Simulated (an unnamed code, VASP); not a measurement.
# W (W wire along [111], 3 atoms a period) in two plane-wave programs, part 2 of 2

One calculation is typed for both programs; each brings its own data sets. How far apart do they land? Of the first pair: The structure shown is the start of the unnamed-code relaxation below; VASP solves that cell, so the two are compared at the walk's first step.

VASP 6.6.1 and the unnamed code.

So far: Set-up; the unnamed code: relaxation, PBE; VASP: single point, PBE, start cell, pair 1.

## (3) VASP: single point, PBE, start cell, pair 1 (continued)

Level of this step: PBE; plane waves and PAW (W) (VASP).

Numbers of over 12 decimals in the logs are rounded to 6 here.

Parts of OUTCAR (step 3):

```text
ion  position               nearest neighbor table
   1  0.376  0.362  0.000-   2 2.75   3 2.75   3 3.17   2 3.17
   2  0.376  0.638  0.333-   3 2.75   1 2.75   3 3.17   1 3.17
   3  0.624  0.500  0.667-   2 2.75   1 2.75   1 3.17   2 3.17

  LATTYP: Found a simple orthorhombic cell.
 ALAT       =     2.7453010000
 B/A-ratio  =     3.2936279118
 C/A-ratio  =     3.4196614506

 Subroutine GETGRP returns: Found  2 space group operations
 (whereof  1 operations were pure point group operations)

The static configuration has the point symmetry C_1 .
 The point group associated with its full space group is C_2 .

 Found     16 irreducible k-points:

   k-points           NKPTS =     16   k-points in BZ     NKDIM =     16   number of bands    NBANDS=     15

   dimension x,y,z NGX =    70 NGY =   70 NGZ =   20
   dimension x,y,z NGXF=   140 NGYF=  140 NGZF=   40

   ENCUT  =  520.0 eV  38.22 Ry    6.18 a.u.  16.81 17.46  5.10*2*pi/ulx,y,z

   NELECT =      18.0000    total number of electrons

 k-points in reciprocal lattice and weights: Automatic mesh
   0.00000000  0.00000000  0.00000000       0.033
   0.00000000  0.00000000  0.03333333       0.067
   0.00000000  0.00000000  0.06666667       0.067
   0.00000000  0.00000000  0.10000000       0.067
   0.00000000  0.00000000  0.13333333       0.067
   0.00000000  0.00000000  0.16666667       0.067
   0.00000000  0.00000000  0.20000000       0.067
   0.00000000  0.00000000  0.23333333       0.067
   0.00000000  0.00000000  0.26666667       0.067
[...]
0.00000000  0.00000000  0.46666667       0.067
   0.00000000  0.00000000  0.50000000       0.033

 average (electrostatic) potential at core
       1 -47.6511       2 -47.6511       3 -47.6298

 E-fermi :  -1.7044

 k-point     1 :       0.0000    0.0000    0.0000
  band No.  band energies     occupation
    ...
      6      -3.4786      2.00000
      7      -3.3393      2.00000
      8      -1.9130      1.96966
      9      -1.8837      1.94610
     10      -1.6830      0.78905
     11      -1.5881      0.17804
     12      -0.9264      0.00000
     13      -0.4136      0.00000
     14       0.3064      0.00000
     15       0.3990      0.00000

 k-point     2 :       0.0000    0.0000    0.0333
  band No.  band energies     occupation
    ...
      6      -3.4527      2.00000
      7      -3.3130      2.00000
      8      -1.9487      1.98500
      9      -1.8931      1.95512
     10      -1.7251      1.20393
     11      -1.5318      0.06141
     12      -0.9615      0.00000
     13      -0.4542      0.00000
     14       0.2843      0.00000
     15       0.4107      0.00000

 k-point     3 :       0.0000    0.0000    0.0667
  band No.  band energies     occupation
    ...
      6      -3.4036      2.00000
      7      -3.2342      2.00000
      8      -2.0242      1.99667
      9      -1.9923      1.99371
     10      -1.7209      1.16410
     11      -1.4553      0.01362
     12      -1.0709      0.00001
     13      -0.5603      0.00000
     14       0.2355      0.00000
     15       0.4224      0.00000

  Total       -9.9039792    -10.0026549    -14.6066677      0.0000000     -0.0808925      0.0000000
  in kB      -68.0914766    -68.7698877   -100.4232287      0.0000000     -0.5561493      0.0000000
  external PRESSURE =     -79.0948643 kB  Pullay stress =       0.0000000 kB

  energy-cutoff  :      520.00
  volume of cell :      233.04
      direct lattice vectors                 reciprocal lattice vectors
     9.042000000  0.000000000  0.000000000     0.110595001  0.000000000  0.000000000
     0.000000000  9.388000000  0.000000000     0.000000000  0.106518960  0.000000000
     0.000000000  0.000000000  2.745301000     0.000000000  0.000000000  0.364258783

 POSITION                                       TOTAL-FORCE (eV/Angst)
 -----------------------------------------------------------------------------------
      3.40000      3.40000      0.00000         2.255757      3.935801      0.048916
      3.40000      5.98829      0.91510         2.255757     -3.935801     -0.048916
      5.64153      4.69415      1.83020        -4.511514      0.000000      0.000000
 -----------------------------------------------------------------------------------
    total drift:                               -0.000292      0.000002      0.000005

  FREE ENERGIE OF THE ION-ELECTRON SYSTEM (eV)
  ---------------------------------------------------
  free  energy   TOTEN  =       -28.6288508272 eV

  energy  without entropy=      -28.5723413622  energy(sigma->0) =      -28.60059609

 total charge
# of ion       s       p       d       tot
------------------------------------------
    1        0.676   0.323   3.872   4.871
    2        0.676   0.323   3.872   4.871
    3        0.676   0.320   3.877   4.874
--------------------------------------------------
tot          2.029   0.966  11.621  14.616

[... 3 further parts left out ...]
```

The data set W keeps the semicore shell frozen, which is cheaper and a little less accurate.

## (4) Comparison

Known differences besides the potentials themselves: the data sets hold 42 valence electrons in the unnamed code (on its default PAW (the set named soft_2) files) and 18 in VASP; the cutoff is 420 eV in the unnamed code and 520 eV in VASP. Total energies have different zeros and are not compared.

Forces (eV/Å; atoms numbered as in POSCAR):

```tsv
atom	unnamed code x, y, z	VASP x, y, z
W1	2.151, 3.756, 0.049	2.256, 3.936, 0.049
W2	2.151, -3.756, -0.049	2.256, -3.936, -0.049
W3	-4.303, 0.000, 0.000	-4.512, 0.000, 0.000
```

The forces differ by 120 meV/Å r.m.s., which is 4.6 % of the r.m.s. force of 2.614 eV/Å (both taken over all components).

## (5) the unnamed code: relaxation, PBE

This run makes the geometry at which the two programs are then compared. The cell compared in this pair holds 222.07 Å³, against 233.04 Å³ for the pair before.

The structure compared here is the end of the unnamed-code relaxation.

This is the run of step 2 again, met here at its other cell.

## (6) VASP: single point, PBE, cell relaxed in part, pair 2

The same cell, functional, mesh and smearing now go to VASP, with its own data sets.

File INCAR:

```
SYSTEM = W
PREC = Accurate
ENCUT = 600
EDIFF = 1E-06
NELM = 120
ISMEAR = -1
SIGMA = 0.05
LREAL = .FALSE.
ALGO = Normal
GGA = PE
NBANDS = 15
LASPH = .TRUE.
LORBIT = 11
LWAVE = .FALSE.
LCHARG = .FALSE.
ISIF = 2
GGA_COMPAT = .FALSE.
```

File POSCAR:

```
W
1.0
    9.0420000000      0.0000000000      0.0000000000
    0.0000000000      9.3880000000      0.0000000000
    0.0000000000      0.0000000000      2.6160727659
W
3
Direct
    0.3844659152      0.3764742766      0.0028550688
    0.3844659152      0.6235570574      0.3304782646
    0.6070390276      0.5000156670      0.6666666667
```

File KPOINTS:

```
Automatic mesh
0
Gamma
1 1 30
0 0 0
```

Potentials, in the order of the species: W (PBE family, release 64).

Started as:

```bash
$ mpirun -np 1 vasp_std
```

The log of the run:

```text
[... set-up lines as in an earlier step ...]
 entering main loop
       N       E                     dE             d eps       ncg     rms          rms(c)
DAV:   1     0.823268988246E+02    0.82327E+02   -0.59786E+03   480   0.955E+02
DAV:   2    -0.194307426650E+02   -0.10176E+03   -0.92815E+02   763   0.157E+02
DAV:   3    -0.329128233936E+02   -0.13482E+02   -0.13029E+02   655   0.653E+01
DAV:   4    -0.334291886977E+02   -0.51637E+00   -0.50983E+00   780   0.125E+01
[...]
DAV:  15    -0.303787112506E+02   -0.95403E-04   -0.29106E-05   494   0.364E-02    0.673E-03
DAV:  16    -0.303787095514E+02    0.16993E-05   -0.42452E-06   534   0.128E-02    0.237E-03
DAV:  17    -0.303787101396E+02   -0.58818E-06   -0.64174E-07   425   0.588E-03
   1 F= -.30378710E+02 E0= -.30359309E+02  d E =-.388018E-01
```

Hardware: 1 MPI rank of Intel Xeon Platinum 8488C (Sapphire Rapids), shared host.

Parts of OUTCAR (step 6):

```text
  Total       -0.8478875     -0.9088676     -1.2448381      0.0000000      0.0065017      0.0000000
  in kB       -6.1173230     -6.5572812     -8.9812346      0.0000000      0.0469084      0.0000000
  external PRESSURE =      -7.2186129 kB  Pullay stress =       0.0000000 kB

 POSITION                                       TOTAL-FORCE (eV/Angst)
 -----------------------------------------------------------------------------------
      3.47634      3.53434      0.00747         0.248260      0.454982      0.008036
      3.47634      5.85395      0.86456         0.248260     -0.454982     -0.008036
      5.48885      4.69415      1.74405        -0.496519      0.000000      0.000000
 -----------------------------------------------------------------------------------
    total drift:                               -0.000081      0.000000      0.000000

  FREE ENERGIE OF THE ION-ELECTRON SYSTEM (eV)
  ---------------------------------------------------
  free  energy   TOTEN  =       -30.3787101396 eV

  energy  without entropy=      -30.3399083735  energy(sigma->0) =      -30.35930926

[... 1 part as in an earlier step ...]

[... 2 further parts left out ...]
[key lines of the parts left out:]
E-fermi :  -1.5518
```

## (7) Differences

What differs besides the data sets and the points named for the pairs above, as far as they apply: the data sets hold 42 valence electrons in the unnamed code (on its default PAW (the set named soft_2) files) and 18 in VASP; the cutoff is 420 eV in the unnamed code and 600 eV in VASP; the unnamed code's pressure holds a Pulay correction, VASP's none. Total energies have different zeros and are not compared.

The two programs side by side:

```tsv
quantity	unnamed code	VASP	difference
pressure (GPa)	0.08	-0.72	+0.80
```

Forces (eV/Å; atoms numbered as in POSCAR):

```tsv
atom	unnamed code x, y, z	VASP x, y, z
W1	-0.003, 0.001, 0.002	0.248, 0.455, 0.008
W2	-0.003, -0.001, -0.002	0.248, -0.455, -0.008
W3	0.006, 0.000, 0.000	-0.497, 0.000, 0.000
```

The forces differ by 296 meV/Å r.m.s., where the r.m.s. force is 0.003 eV/Å in the unnamed code and 0.295 eV/Å in VASP: the atoms lie near their places of rest in the unnamed code, so a percentage would say little (all taken over all components).

## (8) What came out

- r.m.s. force difference (single point, PBE, start cell, pair 1): 4.6 % of the r.m.s. force
- r.m.s. force difference (single point, PBE, cell relaxed in part, pair 2): 100 % of the r.m.s. force
- difference in pressure (single point, PBE, cell relaxed in part, pair 2): 0.80 GPa

What this shows: The r.m.s. force difference is 100 % of the r.m.s. force (single point, PBE, cell relaxed in part, pair 2), beyond the 3 % picked in this series as the mark of a large difference. The data sets hold unlike numbers of valence electrons (42 in the unnamed code and 18 in VASP), so part of the differences may come from the potentials. What causes the difference of the single point, PBE, start cell, pair 1 pair stays open here. What causes the difference of the single point, PBE, cell relaxed in part, pair 2 pair stays open here. How closely two codes agree says nothing of how well the functional describes the real material.

[Lines on the potential files, build, host, timing and source positions are cut from VASP's logs without a mark.]

[Logs are printed without paths, hosts, clocks, repeated set-up lines and the standing remarks that a program may print on its own settings, such as how far it seeks lower states.]

[Hosts, paths, dates, database ids (printed as entryN), source tags and the programs' standing remarks are cut or masked in the printed files.]

[VASP runs that did not converge can be left out without a line of their own.]
